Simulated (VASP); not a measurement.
Data:

```yaml
crystal:
  lattice:
    - [3.43817, 0.00000, 0.00000]
    - [0.00000, 3.43817, 0.00000]
    - [0.00000, 0.00000, 3.43817]
  atoms:
    - { symbol: Cr, position: [0.00000, 0.00000, 0.00000], spin: 3.6 }
    - { symbol: Te, position: [0.50000, 0.50000, 0.50000], spin: -0.2 }
```

Method: PBEsol GGA, VASP's PBE PAW potentials (set 64) (plane waves; VASP). Run with 400 eV cut-off, Gaussian smearing of 0.050 eV, potentials Cr_pv Te.

Unless said otherwise, spin-orbit coupling is left out, though it shifts the bands of the heavy elements here.

Question: What does the run give for the cell moment, band gap (along the path) with the smallest direct gap where there is one?

Answer: 
```
Quantity                                                     Result
-------------------------  ----------------------------------------
band gap (along the path)  none (metal, semimetal or under 0.01 eV)
cell moment                                                 3.73 μB
```

The absolute energy has meaning only against runs of the same code, potentials and settings.

The structure was generated: CrTe was put into the CsCl type type (Pm-3m), which need not be its known phase. It was relaxed first, which changed the volume by -13 %.
